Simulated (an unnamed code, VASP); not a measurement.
# SnI2: VASP beside the unnamed code, part 2 of 2

Aim: how closely do two programs agree when they are given the same cell, functional and k mesh? The cell is generated by rule, not measured, and may not be a known phase. The cell is taken from a series of runs on this material, whose earlier steps may have relaxed, scaled, displaced or heated it; both programs get it as it stands.

VASP 6.6.1 and the unnamed code.

So far: The starting structure; the unnamed code: relaxation of cell and atoms, r2SCAN; VASP: relaxation of cell and atoms, r2SCAN.

**3. VASP: relaxation of cell and atoms, r2SCAN (continued)**

Level of this step: r2SCAN; plane waves and PAW (Sn_d, I); invented cell (VASP).

Numbers of over 12 decimals in the logs are rounded to 6 here.

From OUTCAR (step 3):

```text
ion  position               nearest neighbor table
   1  0.000  0.000  0.583-   4 3.19   6 3.19   5 3.24   3 3.24   5 3.24   3 3.24
   2  0.500  0.500  0.417-   5 3.19   3 3.19   4 3.24   6 3.24   4 3.24   6 3.24
   3  0.500  0.250  0.744-   2 3.19   1 3.24   1 3.24
   4  0.000  0.750  0.256-   1 3.19   2 3.24   2 3.24
   5  0.500  0.750  0.744-   2 3.19   1 3.24   1 3.24
   6  0.000  0.250  0.256-   1 3.19   2 3.24   2 3.24

  LATTYP: Found a simple orthorhombic cell.
 ALAT       =     4.4364610000
 B/A-ratio  =     1.6936806161
 C/A-ratio  =     1.8356160462

 Subroutine GETGRP returns: Found  8 space group operations
 (whereof  4 operations were pure point group operations)

The static configuration has the point symmetry C_2v.
 The point group associated with its full space group is D_2h.

 Found     36 irreducible k-points:

   k-points           NKPTS =     36   k-points in BZ     NKDIM =     36   number of bands    NBANDS=     34

   dimension x,y,z NGX =    36 NGY =   64 NGZ =   60
   dimension x,y,z NGXF=    72 NGYF=  128 NGZF=  120

   ENCUT  =  550.0 eV  40.42 Ry    6.36 a.u.   8.48 15.57 14.37*2*pi/ulx,y,z

   NELECT =      56.0000    total number of electrons

 k-points in reciprocal lattice and weights: Automatic mesh
   0.00000000  0.00000000  0.00000000       0.010
   0.16666667  0.00000000  0.00000000       0.021
   0.33333333  0.00000000  0.00000000       0.021
   0.50000000  0.00000000  0.00000000       0.010
   0.00000000  0.25000000  0.00000000       0.021
   0.16666667  0.25000000  0.00000000       0.042
   0.33333333  0.25000000  0.00000000       0.042
   0.50000000  0.25000000  0.00000000       0.021
   0.00000000  0.50000000  0.00000000       0.010
[...]
0.33333333  0.50000000  0.50000000       0.021
   0.50000000  0.50000000  0.50000000       0.010

 average (electrostatic) potential at core
       1-110.2344       2-110.2344       3 -97.9703       4 -97.9703       5 -97.9703
       6 -97.9703

 E-fermi :   2.9230

 k-point     1 :       0.0000    0.0000    0.0000
  band No.  band energies     occupation
    ...
     24       0.8723      2.00000
     25       1.0932      2.00000
     26       1.2579      2.00000
     27       1.2772      2.00000
     28       1.3432      2.00000
     29       3.8389      0.00000
     30       4.8412      0.00000
     31       5.1840      0.00000
     32       5.6177      0.00000
     33       5.7967      0.00000
    ...

 k-point     2 :       0.1667    0.0000    0.0000
  band No.  band energies     occupation
    ...
     24       0.7705      2.00000
     25       1.2504      2.00000
     26       1.3050      2.00000
     27       1.3791      2.00000
     28       1.4270      2.00000
     29       4.2115      0.00000
     30       4.3212      0.00000
     31       5.5204      0.00000
     32       5.5743      0.00000
     33       6.0105      0.00000
    ...

 k-point     3 :       0.3333    0.0000    0.0000
  band No.  band energies     occupation
    ...
     24       0.8768      2.00000
     25       1.0279      2.00000
     26       1.2950      2.00000
     27       1.3327      2.00000
     28       1.4034      2.00000
     29       4.2066      0.00000
     30       4.5923      0.00000
     31       5.2180      0.00000
     32       5.8068      0.00000
     33       5.9360      0.00000
    ...

  Total       -0.0025034      0.0039640     -0.0075926      0.0000000      0.0000000      0.0000000
  in kB       -0.0148251      0.0234744     -0.0449626      0.0000000      0.0000000      0.0000000
  external PRESSURE =      -0.0121044 kB  Pullay stress =       0.0000000 kB

  energy-cutoff  :      550.00
  volume of cell :      270.55
      direct lattice vectors                 reciprocal lattice vectors
     4.397236068  0.000000000  0.000000000     0.227415582  0.000000000  0.000000000
     0.000000000  8.151366136  0.000000000     0.000000000  0.122678823  0.000000000
     0.000000000  0.000000000  7.548109927     0.000000000  0.000000000  0.132483497

 POSITION                                       TOTAL-FORCE (eV/Angst)
 -----------------------------------------------------------------------------------
      0.00000      0.00000      4.40409         0.000000      0.000000      0.001749
      2.19862      4.07568      3.14402         0.000000      0.000000     -0.001749
      2.19862      2.03624      5.62038         0.000000     -0.004542      0.000446
      0.00000      6.11192      1.92773        -0.000000     -0.004542     -0.000446
      2.19862      6.11513      5.62038         0.000000      0.004542      0.000446
      0.00000      2.03944      1.92773        -0.000000      0.004542     -0.000446
 -----------------------------------------------------------------------------------
    total drift:                                0.000825     -0.000797      0.000077

  FREE ENERGIE OF THE ION-ELECTRON SYSTEM (eV)
  ---------------------------------------------------
  free  energy   TOTEN  =      -150.4202531224 eV

  energy  without entropy=     -150.4202531224  energy(sigma->0) =     -150.42025312

 reached required accuracy - stopping structural energy minimisation

 total charge
# of ion       s       p       d       tot
------------------------------------------
    1        1.420   0.562   9.972  11.953
    2        1.420   0.562   9.972  11.953
    3        1.516   2.797   0.013   4.326
    4        1.516   2.797   0.013   4.326
    5        1.516   2.797   0.013   4.326
    6        1.516   2.797   0.013   4.326
--------------------------------------------------
tot          8.902  12.311  19.995  41.207

[... 3 further parts left out ...]
```

The run keeps the 8 symmetry operations of its start, so it cannot find a distortion of lower symmetry.

**4. Differences**

Known differences besides the potentials themselves: VASP keeps PBE cores, the unnamed code makes them for the functional; fixed occupations in the unnamed code, narrow Gaussian smearing in VASP; the data sets hold 96 valence electrons in the unnamed code (on its default PAW (the set named soft_2) files) and 56 in VASP; the cutoff is 500 eV in the unnamed code and 550 eV in VASP; the unnamed code adds a Pulay correction to the stress that steers its cell, VASP none. Total energies have different zeros and are not compared.

Both answers:

| quantity | unnamed code | VASP | difference |
| --- | --- | --- | --- |
| volume (Å³) | 271.27 | 270.55 | +0.27 % |
| edge a after relaxation, in the typed setting (Å) | 4.400 | 4.397 | +0.05 % |
| edge b after relaxation, in the typed setting (Å) | 8.156 | 8.151 | +0.06 % |
| edge c after relaxation, in the typed setting (Å) | 7.560 | 7.548 | +0.16 % |

**5. Results**

| Property | Result |
| --- | --- |
| difference in volume (relaxation of cell and atoms, r2SCAN) | 0.27 % |

**Reading.** The difference in volume is 0.27 % (relaxation of cell and atoms, r2SCAN), within the 1.2 % picked in this series as the mark of a large difference, as far as the stopping tolerances let one tell. The data sets hold unlike numbers of valence electrons (96 in the unnamed code and 56 in VASP), so part of the differences may come from the potentials. Such differences can come from data sets, numerical settings and the points named under the comparisons, not from the functional's error against experiment.

What the underlying runs cost (cell relaxation, r2SCAN, SnI2, 6 atoms, k-mesh 6×4×4), on shared hosts:

| program | cutoff | hardware | wall time |
| --- | --- | --- | --- |
| VASP | 550 eV | 2 MPI ranks of Intel Xeon 6975P-C (Granite Rapids) | not given |
| unnamed code | 500 eV | 4 threads of Arm Neoverse V1 | 2.6 min |

[Lines on the potential files, build, host, timing and source positions are cut from VASP's logs without a mark.]

[Logs are printed without paths, hosts, clocks, repeated set-up lines and the standing remarks that a program may print on its own settings, such as how far it seeks lower states.]

[Hosts, paths, dates, database ids (printed as entryN), source tags and the programs' standing remarks are cut or masked in the printed files.]

[VASP runs that did not converge can be left out without a line of their own.]
